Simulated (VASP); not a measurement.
Output of a VASP run:

### OUTCAR
```
 ion  position               nearest neighbor table
   1  0.002  0.478  0.474-   4 2.45   3 2.55   3 2.56   2 2.59   4 2.60   2 2.64   2 2.65   4 2.70
                             2 2.70   3 2.73   3 2.74   4 2.84
   2  0.512  0.990  0.515-   4 2.53   3 2.58   1 2.59   4 2.60   3 2.61   1 2.64   1 2.65   3 2.67
                             4 2.69   3 2.70   1 2.70   4 2.76
   3  0.503  0.508  0.009-   4 2.54   1 2.55   1 2.56   2 2.58   2 2.61   4 2.63   4 2.65   2 2.67
                             2 2.70   1 2.73   1 2.74   4 2.74
   4  0.983  0.024  0.002-   1 2.45   2 2.53   3 2.54   1 2.60   2 2.60   3 2.63   3 2.65   2 2.69
                             1 2.70   3 2.74   2 2.76   1 2.84
  LATTYP: Found a simple cubic cell.
 ALAT       =     3.7353900000
 Subroutine PRICEL returns:
 Original cell was already a primitive cell.
 Subroutine GETGRP returns: Found  1 space group operations
The static configuration has the point symmetry C_1 .
The dynamic configuration has the point symmetry C_1 .
 Subroutine INISYM returns: Found  1 space group operations
 Subroutine IBZKPT returns following result:
 Found    112 irreducible k-points:

 Following reciprocal coordinates:
            Coordinates               Weight
  0.000000  0.000000  0.000000      1.000000
  0.166667  0.000000  0.000000      2.000000
  0.000000  0.166667  0.000000      2.000000
  0.000000  0.000000  0.166667      2.000000
  0.333333  0.000000  0.000000      2.000000
  0.000000  0.333333  0.000000      2.000000
  0.000000  0.000000  0.333333      2.000000
  0.500000  0.000000  0.000000      1.000000
  0.000000  0.500000  0.000000      1.000000
  0.000000  0.000000  0.500000      1.000000
  0.166667  0.166667  0.000000      2.000000
  0.000000  0.166667  0.166667      2.000000
  0.166667  0.000000  0.166667      2.000000
 -0.166667  0.166667  0.000000      2.000000
 -0.166667  0.000000  0.166667      2.000000
  0.000000 -0.166667  0.166667      2.000000
  0.333333  0.166667  0.000000      2.000000
  0.000000  0.333333  0.166667      2.000000
  0.166667  0.000000  0.333333      2.000000
 -0.166667  0.333333  0.000000      2.000000
 -0.333333  0.000000  0.166667      2.000000
  0.000000  0.166667  0.333333      2.000000
  0.000000 -0.333333  0.166667      2.000000
 -0.166667  0.000000  0.333333      2.000000
  0.333333  0.000000  0.166667      2.000000
  0.000000 -0.166667  0.333333      2.000000
  0.333333 -0.166667  0.000000      2.000000
  0.166667  0.333333  0.000000      2.000000
  0.500000  0.166667  0.000000      2.000000
  0.000000  0.500000  0.166667      2.000000
  0.166667  0.000000  0.500000      2.000000
 -0.166667  0.500000  0.000000      2.000000
  0.500000  0.000000  0.166667      2.000000
  0.000000  0.166667  0.500000      2.000000
  0.333333  0.333333  0.000000      2.000000
  0.000000  0.333333  0.333333      2.000000
  0.333333  0.000000  0.333333      2.000000
 -0.333333  0.333333  0.000000      2.000000
 -0.333333  0.000000  0.333333      2.000000
  0.000000 -0.333333  0.333333      2.000000
   k-points           NKPTS =    112   k-points in BZ     NKDIM =    112   number of bands    NBANDS=     26
   number of dos      NEDOS =    301   number of ions     NIONS =      4
   total plane-waves  NPLWV =  13824
   dimension x,y,z NGX =    24 NGY =   24 NGZ =   24
   dimension x,y,z NGXF=    48 NGYF=   48 NGZF=   48
   ions per type =               3   1
   PREC   = accura    normal or accurate (medium, high low for compatibility)
   ISTART =      0    job   : 0-new  1-cont  2-samecut
   ICHARG =      2    charge: 1-file 2-atom 10-const
   ISPIN  =      1    spin polarized calculation?
   LNONCOLLINEAR =      F non collinear calculations
   LSORBIT =      F    spin-orbit coupling
   INIWAV =      1    electr: 0-lowe 1-rand  2-diag
   ENCUT  =  300.0 eV  22.05 Ry    4.70 a.u.   5.28  5.28  5.28*2*pi/ulx,y,z
   NELM   =    100;   NELMIN=  2; NELMDL= -5     # of ELM steps
   EDIFF  = 0.1E-05   stopping-criterion for ELM
   LREAL  =      F    real-space projection
   NLSPLINE    = F    spline interpolate recip. space projectors
...
```

### OSZICAR
```
       N       E                     dE             d eps       ncg     rms          rms(c)
DAV:   1     0.292739166934E+03    0.29274E+03   -0.14458E+04  6128   0.178E+03
DAV:   2     0.712051056791E+01   -0.28562E+03   -0.27758E+03  5844   0.368E+02
DAV:   3    -0.163722560738E+02   -0.23493E+02   -0.22575E+02  7108   0.140E+02
DAV:   4    -0.169942470413E+02   -0.62199E+00   -0.61921E+00  7488   0.247E+01
DAV:   5    -0.170035630487E+02   -0.93160E-02   -0.93134E-02  8048   0.250E+00    0.160E+01
DAV:   6    -0.154846845400E+02    0.15189E+01   -0.25894E+01  6386   0.110E+02    0.730E+00
DAV:   7    -0.144128785826E+02    0.10718E+01   -0.67631E+00  6926   0.816E+01    0.515E+00
DAV:   8    -0.144020437831E+02    0.10835E-01   -0.49393E-01  8758   0.949E+00    0.340E+00
DAV:   9    -0.144037209358E+02   -0.16772E-02   -0.35092E-01  9044   0.223E+01    0.131E+00
DAV:  10    -0.143815433780E+02    0.22178E-01   -0.10805E-01  8392   0.153E+01    0.107E+00
DAV:  11    -0.143727021310E+02    0.88412E-02   -0.55058E-02  8914   0.573E+00    0.212E-01
DAV:  12    -0.143729993466E+02   -0.29722E-03   -0.53972E-03  8784   0.115E+00    0.125E-01
DAV:  13    -0.143729072504E+02    0.92096E-04   -0.36416E-04  9174   0.567E-01    0.326E-02
DAV:  14    -0.143728981206E+02    0.91298E-05   -0.72039E-05  8508   0.124E-01    0.151E-02
DAV:  15    -0.143728965322E+02    0.15884E-05   -0.12395E-05  7806   0.101E-01    0.389E-03
DAV:  16    -0.143728967614E+02   -0.22921E-06   -0.15396E-06  3468   0.376E-02
   1 F= -.14372897E+02 E0= -.14353431E+02  d E =-.389315E-01
```

### OUTCAR
```
------------------------ aborting loop because EDIFF is reached ----------------------------------------
  FORCE on cell =-STRESS in cart. coord.  units (eV):
  Direction    XX          YY          ZZ          XY          YZ          ZX
  --------------------------------------------------------------------------------------
  Total        1.6799799      1.9692107      2.3453820      0.0240762      0.5683599      0.2009845
  in kB       51.6424479     60.5333798     72.0968552      0.7401000     17.4713374      6.1782477
  external PRESSURE =      61.4242276 kB  Pullay stress =       0.0000000 kB
  volume of cell :       52.12
      direct lattice vectors                 reciprocal lattice vectors
     3.735390000  0.000000000  0.000000000     0.267709664  0.000000000  0.000000000
     0.000000000  3.735390000  0.000000000     0.000000000  0.267709664  0.000000000
     0.000000000  0.000000000  3.735390000     0.000000000  0.000000000  0.267709664
  FREE ENERGIE OF THE ION-ELECTRON SYSTEM (eV)
  ---------------------------------------------------
  free  energy   TOTEN  =       -14.3728967614 eV

  energy  without entropy=      -14.3339652354  energy(sigma->0) =      -14.35343100
```
(Selected blocks of OUTCAR.)

**POSCAR**
```
Cu3Au
1
    3.7353900000     0.0000000000     0.0000000000
    0.0000000000     3.7353900000     0.0000000000
    0.0000000000     0.0000000000     3.7353900000
Cu Au
3 1
Direct
  0.0021360000   0.4779820000   0.4744530000
  0.5121750000  -0.0095970000   0.5147170000
  0.5031660000   0.5076820000   0.0087820000
 -0.0174780000   0.0239330000   0.0020480000
```

Q: Reconstruct the remaining input files.

A: Several could match; the one computed here: the input of the run itself, PBE GGA, plane waves, VASP's PBE PAW potentials (set 64).

File KPOINTS:
```
Regular mesh
0
Gamma
  6 6 6
```

INCAR:
```
! general
SYSTEM  = Cu3Au
PREC    = Accurate
ENCUT   = 300
LREAL   = .FALSE.
LASPH   = .TRUE.

! electronic loop
EDIFF   = 1E-6
NELM    = 100
ALGO    = Normal
LMAXMIX = 6

! smearing
ISMEAR  = -1
SIGMA   = 0.1

! functional
GGA     = PE

! ions
ISIF    = 2

! output
LWAVE   = .FALSE.
LCHARG  = .FALSE.
```

POTCAR, in this order: Cu Au (PBE.64 set). Program: vasp_std.

At this cut-off the stress carries a Pulay error, which pulls relaxed volumes low.

The structure comes from a computed database's Cu3Au entry; how it stands against other phases isn't given here. The cell was not relaxed at this level, atoms are displaced from their ideal sites.
